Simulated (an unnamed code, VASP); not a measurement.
# As: VASP beside the unnamed code

Aim: how closely do two programs agree when they are given the same cell, functional and k mesh? The cell is taken from a series of runs on this material, whose earlier steps may have relaxed, scaled, displaced or heated it; both programs get it as it stands.

Main program and level: unnamed code; plane waves, with VASP 6.6.1 beside it; HSE06.

## Step 1: The starting structure

The cell holds 2 atoms: 2 As. Its edges and angles: a = 3.529 Å, b = 3.529 Å, c = 26.000 Å, α = 90.0°, β = 90.0°, γ = 120.0°. Vacuum lies along c.

## Step 2: VASP: single point, HSE06

With cell and atoms fixed, the geometry can't cause a difference; cores, projectors, grids and the points listed under the comparison can.

Lines of VASP's logs that name or quote its potential files are left out.

The run reads the wave functions of an earlier VASP run, which isn't shown here.

Input file INCAR:

```
SYSTEM = As
PREC = Accurate
ENCUT = 400
EDIFF = 1E-06
NELM = 100
ISMEAR = 0
SIGMA = 0.01
LREAL = .FALSE.
ALGO = Normal
LHFCALC = .TRUE.
AEXX = 0.25
GGA = PE
HFSCREEN = 0.208
LASPH = .TRUE.
NBANDS = 11
PRECFOCK = Fast
LORBIT = 11
LWAVE = .FALSE.
LCHARG = .FALSE.
KPAR = 4
NCORE = 2
ISIF = 2
LDIPOL = .TRUE.
IDIPOL = 3
DIPOL = 0.5 0.5 0.5
LVHAR = .TRUE.
```

Input file POSCAR:

```
As
1.0
    3.5287027473      0.0000000000      0.0000000000
   -1.7643513737      3.0559462216      0.0000000000
    0.0000000000      0.0000000000     26.0000000000
As
2
Direct
    0.3333333333      0.6666666667      0.5267239622
    0.6666666667      0.3333333333      0.4732760378
```

Input file KPOINTS:

```
Automatic mesh
0
Gamma
6 6 1
0 0 0
```

The projector-augmented-wave data sets are As (PBE family, release 64).

On the command line:

```bash
mpirun -np 8 vasp_std
```

Numbers of over 12 decimals in the logs are rounded to 6 here.

Log:

```text
[banner, memory and clock lines left out]
running    8 mpi-ranks, on    1 nodes
 distrk:  each k-point on    2 cores,    4 groups
 distr:  one band on    2 cores,    1 groups

 POSCAR found type information on POSCAR As
 POSCAR found :  1 types and       2 ions
 LDA part: xc-table for (Slater+PW92), standard interpolation
 found WAVECAR, reading the header
 POSCAR, INCAR and KPOINTS ok, starting setup
 FFT: planning ... GRIDC
 FFT: planning ... GRID_SOFT
 FFT: planning ... GRID
 reading WAVECAR
 the WAVECAR file was read successfully
 initial charge from wavefunction
 entering main loop
       N       E                     dE             d eps       ncg     rms          rms(c)
DAV:   1    -0.112115751962E+02   -0.11212E+02   -0.68751E-01   169   0.564E+00    0.255E+00
DAV:   2    -0.112144968007E+02   -0.29216E-02   -0.82124E-03   194   0.551E-01    0.165E+00
DAV:   3    -0.112129738760E+02    0.15229E-02   -0.11079E-03   186   0.176E-01    0.959E-01
DAV:   4    -0.112124709538E+02    0.50292E-03   -0.42477E-04   197   0.106E-01    0.532E-01
DAV:   5    -0.112123226829E+02    0.14827E-03   -0.12249E-04   205   0.571E-02    0.297E-01
DAV:   6    -0.112122805290E+02    0.42154E-04   -0.33348E-05   182   0.310E-02    0.166E-01
DAV:   7    -0.112122703676E+02    0.10161E-04   -0.93275E-06   198   0.170E-02    0.924E-02
DAV:   8    -0.112122698311E+02    0.53649E-06   -0.27524E-06   196   0.956E-03
   1 F= -.11212270E+02 E0= -.11212270E+02  d E =-.232973E-50
```

Hardware: 8 MPI ranks of AMD EPYC 9R45 (Zen 5), shared host.

Parts of OUTCAR (step 2):

```text
ion  position               nearest neighbor table
   1  0.333  0.667  0.527-   2 2.47   2 2.47   2 2.47
   2  0.667  0.333  0.473-   1 2.47   1 2.47   1 2.47

  LATTYP: Found a hexagonal cell.
 ALAT       =     3.5287027473
 C/A-ratio  =     7.3681468409

 Subroutine GETGRP returns: Found 12 space group operations
 (whereof 12 operations were pure point group operations)

The static configuration has the point symmetry D_3d.

 Found      7 irreducible k-points:

   k-points           NKPTS =      7   k-points in BZ     NKDIM =     36   number of bands    NBANDS=     11

   dimension x,y,z NGX =    24 NGY =   24 NGZ =  180
   dimension x,y,z NGXF=    48 NGYF=   48 NGZF=  360

   ENCUT  =  400.0 eV  29.40 Ry    5.42 a.u.   5.75  5.75 42.40*2*pi/ulx,y,z

   NELECT =      10.0000    total number of electrons

 k-points in reciprocal lattice and weights: Automatic mesh
   0.00000000  0.00000000  0.00000000       0.028
   0.16666667  0.00000000  0.00000000       0.167
   0.33333333  0.00000000  0.00000000       0.167
   0.50000000  0.00000000  0.00000000       0.083
   0.16666667  0.16666667  0.00000000       0.167
   0.33333333  0.16666667  0.00000000       0.333
   0.33333333  0.33333333  0.00000000       0.056

  exchange ACFDT corr.  =         0.00000000  see jH, gK, PRB 81, 115126

 dipolmoment           0.000000      0.000000      0.000000 electrons x Angstroem

 average (electrostatic) potential at core
       1 -54.4895       2 -54.4895

 E-fermi :  -4.0573

 k-point     1 :       0.0000    0.0000    0.0000
  band No.  band energies     occupation
      1     -19.5331      2.00000
      2     -12.2404      2.00000
      3      -5.0381      2.00000
      4      -4.1614      2.00000
      5      -4.1614      2.00000
      6      -1.1810      0.00000
      7       0.2137      0.00000
      8       0.2137      0.00000
      9       1.1494      0.00000
     10       1.3858      0.00000
    ...

 k-point     2 :       0.1667    0.0000    0.0000
  band No.  band energies     occupation
      1     -19.1014      2.00000
      2     -12.1555      2.00000
      3      -6.7180      2.00000
      4      -4.9411      2.00000
      5      -4.8500      2.00000
      6      -1.1684      0.00000
      7       0.8777      0.00000
      8       0.9525      0.00000
      9       1.7037      0.00000
     10       1.9267      0.00000
    ...

 k-point     3 :       0.3333    0.0000    0.0000
  band No.  band energies     occupation
      1     -17.8707      2.00000
      2     -12.9034      2.00000
      3      -8.4916      2.00000
      4      -5.9795      2.00000
      5      -5.1344      2.00000
      6      -2.0298      0.00000
      7       0.3950      0.00000
      8       1.3703      0.00000
      9       2.7217      0.00000
     10       3.0051      0.00000
    ...

  Total        0.4244162      0.4244162     -0.3107538     -0.0000000      0.0000000     -0.0000000
  in kB        2.4253164      2.4253164     -1.7757953     -0.0000000      0.0000000     -0.0000000
  external PRESSURE =       1.0249458 kB  Pullay stress =       0.0000000 kB

  energy-cutoff  :      400.00
  volume of cell :      280.37
      direct lattice vectors                 reciprocal lattice vectors
     3.528702747  0.000000000  0.000000000     0.283390263  0.163615445  0.000000000
    -1.764351374  3.055946222  0.000000000     0.000000000  0.327230889  0.000000000
     0.000000000  0.000000000 26.000000000     0.000000000  0.000000000  0.038461538

 POSITION                                       TOTAL-FORCE (eV/Angst)
 -----------------------------------------------------------------------------------
     -0.00000      2.03730     13.69482         0.000000     -0.000000     -0.206731
      1.76435      1.01865     12.30518        -0.000000      0.000000      0.206731
 -----------------------------------------------------------------------------------
    total drift:                               -0.000000      0.000000      0.000000

  FREE ENERGIE OF THE ION-ELECTRON SYSTEM (eV)
  ---------------------------------------------------
  free  energy   TOTEN  =       -11.2122698311 eV

  energy  without entropy=      -11.2122698311  energy(sigma->0) =      -11.21226983

 vacuum level on the upper side and lower side of the slab         1.505         1.505

 total charge
# of ion       s       p       d       tot
------------------------------------------
    1        1.309   1.416   0.050   2.776
    2        1.309   1.416   0.050   2.776
--------------------------------------------------
tot          2.619   2.832   0.100   5.551

[... 3 further parts left out ...]
```

## Step 3: unnamed code: single point, HSE06

The unnamed code runs on its PAW soft_1 files.

The same cell, functional and mesh now go to the unnamed code, which takes its cutoff from its data sets.

Input file input.yaml:

```yaml
crystal:
  lattice:
    - [3.5287027473, 0.0, 0.0]
    - [-1.7643513737, 3.0559462216, 0.0]
    - [0.0, 0.0, 26.0]
  atoms:
    - { symbol: As, position: [0.3333333333, 0.6666666667, 0.5267239622] }
    - { symbol: As, position: [0.6666666667, 0.3333333333, 0.4732760378] }
  periodic: [true, true, false]
kpoints:
  mp_grid: { grid: [6, 6, 1] }
  band_path:
    path:
      - [0.0, 0.0, 0.0]
      - [0.5, 0.0, 0.0]
      - [0.3333333333, 0.3333333333, 0.0]
      - [0.3, 0.0, 0.0]
    npoints: 1
hamiltonian:
  xc: hse06
  pseudopotentials: { kind: paw, paw: { folder: soft_1 } }
scf:
  occupations: { method: fixed }
  n_extra_bands: 4
output:
  eigenvalues: true
  write_density: true
  write_potential: true
  elf: true
  volumetric_format: npy
```

On the command line:

```bash
dft run input.yaml --threads 4 --pin off --max-ram 17510MiB --backend cpu --events-out ev --progress --plain --runs-dir out
```

Log:

```text
scf.n_extra_bands = 4 over 15 filled bands (N_el = 30.0): the run solves 19 bands
Engine: dft, aarch64-unknown-linux-gnu
Pseudopotentials: kind: paw
Pseudopotential: As, paw, valence charge 15, recommended cutoff 420 eV (normal), soft_1/As.paw
Functional definition: HSE06
  parameter a = 0.25
  parameter omega = 0.11/bohr
  exchange = pbe_x - a*pbe_x_sr(omega) + a*exact_x_sr(omega)
  correlation = pbe_c
davidson cushion auto → on  (no smearing: the cushion is to keep the highest requested band from converging to the state above it; pin scf.eigensolver.cushion to override)
Crystal: 2 atoms, lattice volume = 280.372 Å³
Basis set: ecut = 420 eV, 5433 PW (Γ)
Bands: 19, of which v1, the nominal top of the filled ones, is band 15 counted from 1 (14 counted from 0)
Symmetry: 12 space group operations
Space group: P-3m1 (ITA 164), of the structure as read, at distance tolerance 6.5e-5 Å
k-points: 7 of 36
Non-local potential: As, projectors of the file, l = 0: 2, l = 1: 2, l = 2: 3, l = 3: 1
PAW form: soft (Blöchl's): semilocal exchange-correlation on the pseudo side does not see the compensation charge
PAW frozen core: As, regenerated for the run's functional, and the local potential with it (the file was generated under x = pbe(κ = 0.804, μ = 0.219515), c = pbe(β = 0.066725))
PAW one-centre angular grid: As, 590 points (default); XC on 64 Gauss nodes
Initial density: superposition of atomic densities (neutral atoms: chi_scale 0, normalization atom)
Initial wavefunctions: pseudopotential atomic-orbital guess
Functional: x = pbe(κ = 0.804, μ = 0.219515), c = pbe(β = 0.066725), warm-up for x = pbe(κ = 0.804, μ = 0.219515) + 0.25 (exact − pbe) at short range (hse, ω = 0.207870 Å⁻¹), c = pbe(β = 0.066725); HSE06 as pw.x's `hse` composes it (authors' and Libxc's form: `xc: wpbeh`)
iter 1 solved again at ethr=8.19e-4 eV; its pass at ethr=1.00e-1 eV (dr2=2.46e-1 eV) is discarded
SCF iter   1: F=—  HF=-9712.280230 eV  |F-HF|=—  |Δ(HF+E_count)|=         —  Δρ=1.16e-2  dr2=3.10e-1  ethr=8.19e-4  ⟨swp⟩=8.4  Hψ=872  notcnv=0
preconditioner: auto → none  [insulator: Δε(μ)=1.630 eV  Ē_g=9.799 eV  n_scr=14 (ndim 8)  ℏωp=7.0 eV  f_vac=0.782]
SCF iter   2: F=—  HF=-9712.234134 eV  |F-HF|=—  |Δ(HF+E_count)|=   4.61e-2  Δρ=5.47e-3  dr2=5.39e-2  ethr=8.19e-4  ⟨swp⟩=3.4  Hψ=331  notcnv=0  defer=1
iter 3 solved again at ethr=5.95e-6 eV; its pass at ethr=1.80e-4 eV (dr2=1.78e-3 eV) is discarded
SCF iter   3: F=—  HF=-9712.232158 eV  |F-HF|=—  |Δ(HF+E_count)|=   1.98e-3  Δρ=1.03e-3  dr2=2.62e-3  ethr=5.95e-6  ⟨swp⟩=4.9  Hψ=852  notcnv=0  defer=4
eigensolver tolerance schedule calibrated: the retry pair's looser diagonalisation under-reported the residual by θ = 0.32 (0.22/decade); ethr = c·dr2/N_el runs at the constant in force after the calibration composes with the one it found (an armed cap, an earlier calibration), c = 2.2e-2
SCF iter   4: F=-9712.231301 eV  HF=-9712.231290 eV  |F-HF|=1.10e-5  |Δ(HF+E_count)|=   8.68e-4  Δρ=3.67e-4  dr2=1.17e-4  ethr=1.88e-6  ⟨swp⟩=4.6  Hψ=465  notcnv=0  defer=1
SCF 1 stopped early in 4 iterations: F = -9712.231301 eV  dr2 = 1.17e-4
  greatest PAW one-centre occupation: 0.999 electrons in one spin orbital (limit 2), on the As atom at site 1 (counted from 0), in its partial waves of l = 2
Initial density: handed on by an earlier stage of this run
Initial wavefunctions: those handed on with the density
Functional: x = pbe(κ = 0.804, μ = 0.219515) + 0.25 (exact − pbe) at short range (hse, ω = 0.207870 Å⁻¹), c = pbe(β = 0.066725); HSE06 as pw.x's `hse` composes it (authors' and Libxc's form: `xc: wpbeh`)
Exchange kernel: α = 0.2500, screened, ω = 0.2079 Å⁻¹, Wigner–Seitz truncation, v(0) = 1046.1176 eV·Å³, q-mesh 6×6×1, nearest image of the exchange supercell L = 21.17 Å, pair-density grid 15×15×108, without the augmentation charges, whose exchange is taken in its separable form by FFT convolution over the k-point mesh (sized by the pseudopotential files, 24×24×180 at the most), smooth part of the exact exchange by density-matrix convolution
Frozen-core exchange: fock
SCF iter   1: F=—  HF=-9714.495166 eV  |F-HF|=—  |Δ(HF+E_count)|=         —  Δρ=2.51e-3  dr2=6.71e-3  ethr=3.88e-6  ⟨swp⟩=11.7  Hψ=722  notcnv=0
preconditioner: auto → none  [insulator: Δε(μ)=2.063 eV  Ē_g=10.821 eV  n_scr=14 (ndim 8)  ℏωp=7.0 eV  f_vac=0.790]
SCF iter   2: F=—  HF=-9714.482160 eV  |F-HF|=—  |Δ(HF+E_count)|=   1.30e-2  Δρ=1.08e-3  dr2=1.89e-3  ethr=3.88e-6  ⟨swp⟩=4.0  Hψ=509  notcnv=0
SCF iter   3: F=—  HF=-9714.481835 eV  |F-HF|=—  |Δ(HF+E_count)|=   3.24e-4  Δρ=3.57e-4  dr2=7.30e-4  ethr=9.15e-7  ⟨swp⟩=3.1  Hψ=427  notcnv=0
SCF iter   4: F=—  HF=-9714.489007 eV  |F-HF|=—  |Δ(HF+E_count)|=   7.17e-3  Δρ=2.84e-4  dr2=1.22e-4  ethr=8.79e-8  ⟨swp⟩=5.7  Hψ=595  notcnv=0  defer=5
SCF iter   5: F=—  HF=-9714.488926 eV  |F-HF|=—  |Δ(HF+E_count)|=   8.16e-5  Δρ=2.80e-5  dr2=1.23e-5  ethr=8.24e-8  ⟨swp⟩=4.0  Hψ=443  notcnv=0
SCF iter   6: F=-9714.489019 eV  HF=-9714.489021 eV  |F-HF|=1.58e-6  |Δ(HF+E_count)|=   9.53e-5  Δρ=3.67e-5  dr2=2.77e-6  ethr=7.07e-10  ⟨swp⟩=6.6  Hψ=621  notcnv=0  defer=5
SCF 2 stopped early in 6 iterations: F = -9714.489019 eV  dr2 = 2.77e-6
hybrid outer 1: dexx = +8.641e-3 eV, tail = 8.98e-5 eV
Exchange kernel: α = 0.2500, screened, ω = 0.2079 Å⁻¹, Wigner–Seitz truncation, v(0) = 1046.1176 eV·Å³, q-mesh 6×6×1, nearest image of the exchange supercell L = 21.17 Å, pair-density grid 15×15×108, without the augmentation charges, whose exchange is taken in its separable form by FFT convolution over the k-point mesh (sized by the pseudopotential files, 24×24×180 at the most), smooth part of the exact exchange by density-matrix convolution
Frozen-core exchange: fock
SCF iter   1: F=—  HF=-9714.489531 eV  |F-HF|=—  |Δ(HF+E_count)|=         —  Δρ=3.12e-5  dr2=1.13e-6  ethr=1.50e-6  ⟨swp⟩=2.3  Hψ=297  notcnv=0
preconditioner: auto → none  [insulator: Δε(μ)=2.113 eV  Ē_g=10.849 eV  n_scr=14 (ndim 8)  ℏωp=7.0 eV  f_vac=0.790]
SCF iter   2: F=—  HF=-9714.489532 eV  |F-HF|=—  |Δ(HF+E_count)|=   1.46e-6  Δρ=9.67e-6  dr2=1.98e-7  ethr=3.49e-9  ⟨swp⟩=4.7  Hψ=565  notcnv=0  defer=1
SCF iter   3: F=—  HF=-9714.489532 eV  |F-HF|=—  |Δ(HF+E_count)|=   9.10e-8  Δρ=4.35e-6  dr2=1.06e-7  ethr=3.91e-10  ⟨swp⟩=4.4  Hψ=507  notcnv=0
SCF iter   4: F=-9714.489533 eV  HF=-9714.489533 eV  |F-HF|=2.65e-8  |Δ(HF+E_count)|=   5.27e-7  Δρ=2.68e-6  dr2=8.78e-9  ethr=8.94e-11  ⟨swp⟩=5.4  Hψ=479  notcnv=0  defer=2
SCF 3 converged in 4 iterations: F = -9714.489533 eV  dr2 = 8.78e-9
hybrid outer 2: dexx = +7.842e-7 eV, tail = 1.15e-7 eV, Δε = 3.99e-3 eV (about 2.74e-4 eV left of the loop's levels)
NSCF: frozen V_eff on 4 k-points
WARN: The output density's exchange-correlation potential varies sharply where the density is thin. Do not read a vacuum level from v_tot or v_xc, or from such a field of the output density. On a cell that repeats whose density bears no net charge and no dipole along the vacuum's axis use v_es (v_loc + v_h of the components); under efield.dipole_correction with no amplitude use v_es + v_field, which holds any externa [...]
hybrid SCF converged: 2 outer / 10 inner (+4 warm-up), last move |dexx| = 7.84e-7 eV, tail = 1.15e-7 eV
Stability not checked: this state was not tested for a lower state beside it, because the functional holds exact exchange (a hybrid, or Hartree-Fock), whose exchange loop this test does not read (fock_operator; see scf.lower_state_search)
Free energy (F): -9714.489533 eV
Frozen-core exchange: fock
Harris-Foulkes:  -9714.489533 eV  (|F-HF|=2.65e-8)
Internal energy: -9714.489533 eV  (E = F + TS)
E sigma→0 (E₀):  -9714.489533 eV
Fermi energy:    -5.634734 eV
--- Per-component energies (eV) ---
  E_band       = -1003.879318
  E_kinetic    = 191.897490
  E_local      = -45766.690267  (includes V_loc(G=0)·N_el)
  E_nonlocal   = -789.145474
  E_hartree    = 22908.094104
  E_xc         = -113.598716
  E_vxc        = -117.823711  (∫ρ·V_xc dr)
  E_exx        = -122.100536  (= α·E_x^exact, valence–valence)
  E_paw        = -3929.825025  (= ΣΔE_a)
  E_vpaw       = -94.109086  (= ΣTr[D̂ρ^β])
  E_aug_tail   = -0.000014  (compensation charges beyond the density's cutoff)
  E_ewald      = 17908.399378
  E_core_change = -1.520473  (= ΣΔE_core)
  E_smearing   = -0.000000  (= −TS)
  E_closure    = -0.000000  (closes the sum)
  Σ components = -9714.489533   (vs F -9714.489533, Δ=0.00e0)
--- Band table (eV; the first three rows and the last of 7) ---
  k-point 0: bands = [... 11 lower, -13.7408, -6.5543, -5.6347, -5.6347, -2.6402, -1.2658, -1.2658, -0.4136]
  k-point 1: bands = [... 11 lower, -13.6494, -8.2003, -6.4191, -6.3651, -2.6542, -0.6255, -0.5272, 0.1485]
  k-point 2: bands = [... 11 lower, -14.3744, -9.9986, -7.4622, -6.6469, -3.5216, -1.0958, -0.1159, 1.1628]
  k-point 6: bands = [... 11 lower, -16.7595, -10.8194, -8.0633, -8.0633, -3.2382, -0.2174, -0.2174, 3.1201]
  the weakly bound empty levels are not read free of the cell's end (exact_exchange)
```

It took 41 s on 4 threads of Arm Neoverse V1, shared host; peak memory 2.9 GiB.

## Step 4: Differences

Known differences besides the potentials themselves: exact exchange at q = 0 is treated differently, which shows on coarse meshes; VASP keeps PBE cores, the unnamed code makes them for the functional; fixed occupations in the unnamed code, narrow Gaussian smearing in VASP; the unnamed code cuts the interaction across the vacuum, VASP repeats the sheet with a dipole correction (LDIPOL); the data sets hold 30 valence electrons in the unnamed code (on its PAW soft_1 files) and 10 in VASP; the cutoff is 420 eV in the unnamed code and 400 eV in VASP; VASP takes a coarser grid for exact exchange (PRECFOCK = Fast). Total energies have different zeros and are not compared.

The two programs side by side:

```
              quantity  unnamed  VASP  difference
gap on the k mesh (eV)   2.113  2.132      -0.019
```

A gap on the mesh is an upper bound, since the band edges may lie between its points. Where the cell holds vacuum, a pressure given here is an average over it and none of the material.

## Step 5: Summary of results

```json
{
  "difference in gap on the k mesh (single point, HSE06)": "-0.019 eV"
}
```

**Reading.** The difference in gap on the k mesh is -0.019 eV (single point, HSE06), within the 0.08 eV picked in this series as the mark of a large difference. The data sets hold unlike numbers of valence electrons (30 in the unnamed code and 10 in VASP), so part of the differences may come from the potentials. How closely two codes agree says nothing of how well the functional describes the real material.

[Lines on the potential files, build, host, timing and source positions are cut from VASP's logs without a mark.]

[Logs are printed without paths, hosts, clocks, repeated set-up lines and the standing remarks that a program may print on its own settings, such as how far it seeks lower states.]

[Hosts, paths, dates, database ids (printed as entryN), source tags and the programs' standing remarks are cut or masked in the printed files.]

[VASP runs that did not converge can be left out without a line of their own.]
